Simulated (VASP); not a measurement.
Calculation: r2SCAN meta-GGA, VASP's PBE PAW potentials (set 64) (plane waves; VASP).

The input files of a VASP run:

INCAR:
```
SYSTEM  =  Si
PREC  =  Accurate; ENCUT  =  530; LREAL  =  .FALSE.
LASPH  =  .TRUE.
EDIFF  =  1E-7; NELM  =  100; ALGO  =  Normal
LMIXTAU  =  .TRUE.
ISMEAR  =  1; SIGMA  =  0.1
METAGGA  =  R2SCAN
IBRION  =  6; NSW  =  1; ISIF  =  3
POTIM  =  0.015; NFREE  =  2
LWAVE  =  .FALSE.; LCHARG  =  .FALSE.
```

### POSCAR
```
Si
7.6450850
  0.3087221215  -0.5000000043   0.0000000000
  0.3087221215   0.5000000043   0.0000000000
  0.0000000000   0.0000000000   0.4876706865
Si
4
Cart
  0.3087221215   0.1486681208   0.3148513141
  0.3087221215  -0.1486681208   0.1728193724
  0.3087221215  -0.3513318835   0.4166547156
  0.3087221215   0.3513318835   0.0710159709
```

KPOINTS:
```
Automatic mesh
0
Gamma
7 7 8
0 0 0
```

POTCAR, in this order: Si (PBE.64 set). Program: vasp_std.

The resulting files:

### OSZICAR
```
...
       N       E                     dE             d eps       ncg     rms          rms(c)
DAV:   1    -0.332173158571E+02    0.38497E-03   -0.30933E-01  3432   0.359E+00    0.314E-01
DAV:   2    -0.332164832638E+02    0.83259E-03   -0.15312E-02  3360   0.927E-01    0.188E-01
DAV:   3    -0.332178915555E+02   -0.14083E-02   -0.40204E-03  3436   0.510E-01    0.394E-02
DAV:   4    -0.332176780330E+02    0.21352E-03   -0.12405E-03  3300   0.296E-01    0.256E-02
DAV:   5    -0.332183401725E+02   -0.66214E-03   -0.42075E-04  2992   0.220E-01    0.798E-03
DAV:   6    -0.332183014227E+02    0.38750E-04   -0.19432E-04  2960   0.152E-01    0.360E-03
DAV:   7    -0.332182960242E+02    0.53985E-05   -0.32420E-05  3116   0.648E-02    0.179E-03
DAV:   8    -0.332184097535E+02   -0.11373E-03   -0.10404E-05  3108   0.348E-02    0.713E-04
DAV:   9    -0.332183430629E+02    0.66691E-04   -0.37574E-06  2972   0.212E-02    0.131E-04
DAV:  10    -0.332183595580E+02   -0.16495E-04   -0.14520E-07  2256   0.453E-03    0.561E-05
DAV:  11    -0.332183484144E+02    0.11144E-04   -0.62044E-08  1564   0.276E-03    0.351E-05
DAV:  12    -0.332183544061E+02   -0.59918E-05   -0.15522E-08  1500   0.136E-03    0.180E-05
DAV:  13    -0.332183544749E+02   -0.68756E-07   -0.75498E-10  1496   0.294E-04
  12 F= -.33218354E+02 E0= -.33218595E+02  d E =0.720632E-03
       N       E                     dE             d eps       ncg     rms          rms(c)
DAV:   1    -0.332219819830E+02   -0.36276E-02   -0.28135E-01  3400   0.303E+00    0.401E-01
DAV:   2    -0.332189495478E+02    0.30324E-02   -0.14456E-02  3168   0.865E-01    0.204E-01
DAV:   3    -0.332183488877E+02    0.60066E-03   -0.36014E-03  3468   0.468E-01    0.573E-02
DAV:   4    -0.332181606359E+02    0.18825E-03   -0.10031E-03  3216   0.255E-01    0.320E-02
DAV:   5    -0.332182564910E+02   -0.95855E-04   -0.36677E-04  2984   0.188E-01    0.120E-02
DAV:   6    -0.332183511575E+02   -0.94666E-04   -0.91885E-05  3028   0.886E-02    0.665E-03
DAV:   7    -0.332183502629E+02    0.89457E-06   -0.15910E-05  3132   0.400E-02    0.204E-03
DAV:   8    -0.332183538425E+02   -0.35795E-05   -0.71288E-06  2996   0.298E-02    0.144E-03
DAV:   9    -0.332183542276E+02   -0.38517E-06   -0.49796E-07  3340   0.871E-03    0.445E-04
DAV:  10    -0.332183542769E+02   -0.49307E-07   -0.69932E-08  1620   0.350E-03
  13 F= -.33218354E+02 E0= -.33218595E+02  d E =0.720719E-03
       N       E                     dE             d eps       ncg     rms          rms(c)
DAV:   1    -0.332208243675E+02   -0.24701E-02   -0.12962E-01  5768   0.244E+00    0.178E-01
DAV:   2    -0.332205486283E+02    0.27574E-03   -0.61037E-03  5672   0.576E-01    0.923E-02
DAV:   3    -0.332205048369E+02    0.43791E-04   -0.66092E-04  5912   0.214E-01    0.257E-02
DAV:   4    -0.332204810838E+02    0.23753E-04   -0.17445E-04  5524   0.109E-01    0.149E-02
DAV:   5    -0.332205050336E+02   -0.23950E-04   -0.46797E-05  5240   0.674E-02    0.764E-03
DAV:   6    -0.332205077347E+02   -0.27011E-05   -0.21770E-05  5260   0.463E-02    0.311E-03
DAV:   7    -0.332205126965E+02   -0.49618E-05   -0.69699E-06  5136   0.271E-02    0.675E-04
DAV:   8    -0.332205129970E+02   -0.30048E-06   -0.10725E-06  5540   0.117E-02    0.530E-04
DAV:   9    -0.332205131575E+02   -0.16055E-06   -0.15293E-07  3360   0.444E-03    0.162E-04
DAV:  10    -0.332205131667E+02   -0.91900E-08   -0.13396E-08  2636   0.129E-03
  14 F= -.33220513E+02 E0= -.33220756E+02  d E =0.729157E-03
       N       E                     dE             d eps       ncg     rms          rms(c)
DAV:   1    -0.332199148949E+02    0.59826E-03   -0.14735E-01  4896   0.259E+00    0.180E-01
DAV:   2    -0.332205667307E+02   -0.65184E-03   -0.60387E-03  6016   0.635E-01    0.635E-02
DAV:   3    -0.332204798287E+02    0.86902E-04   -0.30863E-04  5588   0.147E-01    0.229E-02
DAV:   4    -0.332204982642E+02   -0.18436E-04   -0.12963E-04  5748   0.888E-02    0.147E-02
DAV:   5    -0.332204608923E+02    0.37372E-04   -0.94974E-05  5216   0.936E-02    0.430E-03
DAV:   6    -0.332205125357E+02   -0.51643E-04   -0.34792E-05  5144   0.547E-02    0.160E-03
DAV:   7    -0.332205131543E+02   -0.61859E-06   -0.11992E-06  5944   0.115E-02    0.106E-03
DAV:   8    -0.332205132001E+02   -0.45832E-07   -0.30577E-07  4848   0.555E-03
  15 F= -.33220513E+02 E0= -.33220756E+02  d E =0.729177E-03
       N       E                     dE             d eps       ncg     rms          rms(c)
DAV:   1    -0.332199088111E+02    0.60434E-03   -0.10166E-01  2812   0.226E+00    0.116E-01
DAV:   2    -0.332204837304E+02   -0.57492E-03   -0.44434E-03  3668   0.534E-01    0.499E-02
DAV:   3    -0.332204427008E+02    0.41030E-04   -0.12704E-04  3220   0.100E-01    0.210E-02
DAV:   4    -0.332204389851E+02    0.37157E-05   -0.73748E-05  3468   0.656E-02    0.792E-03
DAV:   5    -0.332204327004E+02    0.62847E-05   -0.40967E-05  3120   0.634E-02    0.269E-03
DAV:   6    -0.332204431978E+02   -0.10497E-04   -0.25084E-05  3040   0.461E-02    0.142E-03
DAV:   7    -0.332204483153E+02   -0.51176E-05   -0.14272E-06  3468   0.117E-02    0.662E-04
DAV:   8    -0.332204455335E+02    0.27818E-05   -0.45132E-07  3144   0.713E-03    0.312E-04
DAV:   9    -0.332204467666E+02   -0.12331E-05   -0.15008E-07  1648   0.457E-03    0.123E-04
DAV:  10    -0.332204468297E+02   -0.63091E-07   -0.22105E-08  1552   0.163E-03
  16 F= -.33220447E+02 E0= -.33220663E+02  d E =0.647219E-03
       N       E                     dE             d eps       ncg     rms          rms(c)
DAV:   1    -0.332193221955E+02    0.11246E-02   -0.17734E-01  2840   0.292E+00    0.193E-01
DAV:   2    -0.332203555916E+02   -0.10334E-02   -0.77238E-03  3620   0.708E-01    0.684E-02
DAV:   3    -0.332203136630E+02    0.41929E-04   -0.23783E-04  3188   0.130E-01    0.310E-02
DAV:   4    -0.332203310360E+02   -0.17373E-04   -0.83564E-05  3456   0.710E-02    0.160E-02
DAV:   5    -0.332203178071E+02    0.13229E-04   -0.46660E-05  3040   0.678E-02    0.465E-03
DAV:   6    -0.332203390616E+02   -0.21255E-04   -0.19898E-05  2980   0.432E-02    0.178E-03
DAV:   7    -0.332203391134E+02   -0.51726E-07   -0.71572E-07  3440   0.833E-03
  17 F= -.33220339E+02 E0= -.33220604E+02  d E =0.794176E-03
       N       E                     dE             d eps       ncg     rms          rms(c)
DAV:   1    -0.332198594667E+02    0.47959E-03   -0.10436E-01  2800   0.226E+00    0.149E-01
DAV:   2    -0.332203224064E+02   -0.46294E-03   -0.40857E-03  3632   0.528E-01    0.528E-02
DAV:   3    -0.332202831797E+02    0.39227E-04   -0.14731E-04  3232   0.100E-01    0.215E-02
DAV:   4    -0.332202920296E+02   -0.88498E-05   -0.47246E-05  3424   0.526E-02    0.114E-02
DAV:   5    -0.332202850689E+02    0.69606E-05   -0.27686E-05  3096   0.506E-02    0.267E-03
DAV:   6    -0.332202955053E+02   -0.10436E-04   -0.13920E-05  3000   0.362E-02    0.142E-03
DAV:   7    -0.332202956939E+02   -0.18859E-06   -0.70731E-07  3204   0.836E-03    0.749E-04
DAV:   8    -0.332202957088E+02   -0.14844E-07   -0.11222E-07  1700   0.410E-03
  18 F= -.33220296E+02 E0= -.33220510E+02  d E =0.643059E-03
       N       E                     dE             d eps       ncg     rms          rms(c)
DAV:   1    -0.332196712564E+02    0.62444E-03   -0.16683E-01  2820   0.278E+00    0.168E-01
DAV:   2    -0.332203847488E+02   -0.71349E-03   -0.57893E-03  3584   0.620E-01    0.698E-02
DAV:   3    -0.332203197060E+02    0.65043E-04   -0.25868E-04  3256   0.131E-01    0.246E-02
DAV:   4    -0.332203391414E+02   -0.19435E-04   -0.90967E-05  3368   0.758E-02    0.142E-02
DAV:   5    -0.332203168765E+02    0.22265E-04   -0.57491E-05  3104   0.763E-02    0.333E-03
DAV:   6    -0.332203461926E+02   -0.29316E-04   -0.33757E-05  3024   0.583E-02    0.201E-03
DAV:   7    -0.332203472516E+02   -0.10590E-05   -0.17943E-06  3240   0.133E-02    0.107E-03
DAV:   8    -0.332203473210E+02   -0.69421E-07   -0.24366E-07  2172   0.554E-03
  19 F= -.33220347E+02 E0= -.33220637E+02  d E =0.868966E-03
```

### OUTCAR
```
------------------------ aborting loop because EDIFF is reached ----------------------------------------
  FORCE on cell =-STRESS in cart. coord.  units (eV):
  Direction    XX          YY          ZZ          XY          YZ          ZX
  --------------------------------------------------------------------------------------
  Total        0.0259698     -0.0354321      0.0188113      0.0000000     -0.1556347      0.0000000
  in kB        0.6184969     -0.8438528      0.4480112      0.0000000     -3.7065988      0.0000000
  external PRESSURE =       0.0742184 kB  Pullay stress =       0.0000000 kB
  volume of cell :       67.27
      direct lattice vectors                 reciprocal lattice vectors
     2.360206860 -3.822542533  0.000000000     0.211845838 -0.130802992  0.000000000
     2.360206860  3.822542533  0.000000000     0.211845838  0.130802992  0.000000000
     0.000000000  0.000000000  3.728283850     0.000000000  0.000000000  0.268219921
 POSITION                                       TOTAL-FORCE (eV/Angst)
 -----------------------------------------------------------------------------------
      2.36021      1.13658      2.39207         0.000000      0.010441      0.120116
      2.36021     -1.13658      1.32122         0.000000     -0.012786     -0.008956
      2.36021     -2.68596      3.18536         0.000000      0.014035     -0.022393
      2.36021      2.68596      0.54292         0.000000     -0.011690     -0.088768
 -----------------------------------------------------------------------------------
    total drift:                               -0.000000     -0.000036     -0.000000
  FREE ENERGIE OF THE ION-ELECTRON SYSTEM (eV)
  ---------------------------------------------------
  free  energy   TOTEN  =       -33.2203473210 eV

  energy  without entropy=      -33.2212162866  energy(sigma->0) =      -33.22063698

   1 f  =   11.330035 THz    71.188713 2PiTHz  377.929304 cm-1    46.857241 meV
             X         Y         Z           dx          dy          dz
      2.360207  1.136580  2.407065    -0.000000   -0.000047    0.500000
      2.360207 -1.136580  1.321219    -0.000000   -0.000047    0.500000
      2.360207 -2.685962  3.185361     0.000000   -0.000047   -0.500000
      2.360207  2.685962  0.542923     0.000000   -0.000047   -0.500000

   2 f  =   11.301066 THz    71.006691 2PiTHz  376.962982 cm-1    46.737432 meV
             X         Y         Z           dx          dy          dz
      2.360207  1.136580  2.407065     0.000000   -0.485234   -0.120616
      2.360207 -1.136580  1.321219     0.000000    0.485234    0.120616
      2.360207 -2.685962  3.185361    -0.000000   -0.485234    0.120616
      2.360207  2.685962  0.542923    -0.000000    0.485234   -0.120616

   3 f  =   10.612375 THz    66.679517 2PiTHz  353.990718 cm-1    43.889236 meV
             X         Y         Z           dx          dy          dz
      2.360207  1.136580  2.407065    -0.000000    0.014252   -0.499797
      2.360207 -1.136580  1.321219    -0.000000   -0.014252    0.499797
      2.360207 -2.685962  3.185361     0.000000   -0.014252   -0.499797
      2.360207  2.685962  0.542923     0.000000    0.014252    0.499797

   4 f  =   10.125665 THz    63.621429 2PiTHz  337.755824 cm-1    41.876366 meV
             X         Y         Z           dx          dy          dz
      2.360207  1.136580  2.407065    -0.500000   -0.000000    0.000000
      2.360207 -1.136580  1.321219    -0.500000    0.000000   -0.000000
      2.360207 -2.685962  3.185361     0.500000    0.000000    0.000000
      2.360207  2.685962  0.542923     0.500000    0.000000   -0.000000

   5 f  =    9.745800 THz    61.234667 2PiTHz  325.084895 cm-1    40.305372 meV
             X         Y         Z           dx          dy          dz
      2.360207  1.136580  2.407065     0.500000    0.000000    0.000000
      2.360207 -1.136580  1.321219    -0.500000   -0.000000   -0.000000
      2.360207 -2.685962  3.185361    -0.500000    0.000000    0.000000
      2.360207  2.685962  0.542923     0.500000    0.000000   -0.000000

   6 f  =    9.030892 THz    56.742771 2PiTHz  301.238147 cm-1    37.348753 meV
             X         Y         Z           dx          dy          dz
      2.360207  1.136580  2.407065     0.000000   -0.500000    0.000063
      2.360207 -1.136580  1.321219     0.000000   -0.500000    0.000063
      2.360207 -2.685962  3.185361    -0.000000    0.500000    0.000063
      2.360207  2.685962  0.542923    -0.000000    0.500000    0.000063

   7 f  =    7.376463 THz    46.347682 2PiTHz  246.052311 cm-1    30.506585 meV
             X         Y         Z           dx          dy          dz
      2.360207  1.136580  2.407065    -0.000000    0.499797    0.014252
      2.360207 -1.136580  1.321219     0.000000   -0.499797   -0.014252
      2.360207 -2.685962  3.185361    -0.000000   -0.499797    0.014252
      2.360207  2.685962  0.542923     0.000000    0.499797   -0.014252

   8 f  =    5.846520 THz    36.734771 2PiTHz  195.018928 cm-1    24.179255 meV
             X         Y         Z           dx          dy          dz
      2.360207  1.136580  2.407065     0.000000   -0.120616    0.485234
      2.360207 -1.136580  1.321219    -0.000000    0.120616   -0.485234
      2.360207 -2.685962  3.185361     0.000000   -0.120616   -0.485234
      2.360207  2.685962  0.542923    -0.000000    0.120616    0.485234

   9 f  =    4.900180 THz    30.788740 2PiTHz  163.452415 cm-1    20.265508 meV
             X         Y         Z           dx          dy          dz
      2.360207  1.136580  2.407065    -0.500000    0.000000    0.000000
      2.360207 -1.136580  1.321219     0.500000    0.000000   -0.000000
      2.360207 -2.685962  3.185361    -0.500000    0.000000   -0.000000
      2.360207  2.685962  0.542923     0.500000    0.000000    0.000000

  10 f/i=    0.000000 THz     0.000001 2PiTHz    0.000003 cm-1     0.000000 meV
             X         Y         Z           dx          dy          dz
      2.360207  1.136580  2.407065     0.500000   -0.000000   -0.000000
      2.360207 -1.136580  1.321219     0.500000   -0.000000   -0.000000
      2.360207 -2.685962  3.185361     0.500000   -0.000000   -0.000000
      2.360207  2.685962  0.542923     0.500000   -0.000000   -0.000000

  11 f/i=    0.001063 THz     0.006682 2PiTHz    0.035474 cm-1     0.004398 meV
             X         Y         Z           dx          dy          dz
      2.360207  1.136580  2.407065     0.000000    0.500000    0.000047
      2.360207 -1.136580  1.321219     0.000000    0.500000    0.000047
      2.360207 -2.685962  3.185361     0.000000    0.500000   -0.000047
      2.360207  2.685962  0.542923     0.000000    0.500000   -0.000047

  12 f/i=    0.001131 THz     0.007106 2PiTHz    0.037722 cm-1     0.004677 meV
             X         Y         Z           dx          dy          dz
      2.360207  1.136580  2.407065    -0.000000   -0.000063   -0.500000
      2.360207 -1.136580  1.321219    -0.000000   -0.000063   -0.500000
      2.360207 -2.685962  3.185361    -0.000000    0.000063   -0.500000
      2.360207  2.685962  0.542923    -0.000000    0.000063   -0.500000

...
```
(Selected blocks of OUTCAR. The stress, forces and energy are those of the last step, with the first atom displaced by 0.015 Å along -z, not of the relaxed cell.)

The structure was generated: Si was put into the black-P type (Cmce), which need not be its known phase. It was relaxed first, which changed the volume by -11 %. Its optical modes at Γ are all real, but the same run gives a slightly negative shear constant, C44 = -1.5 GPa, so at this level and mesh the cell isn't mechanically stable.
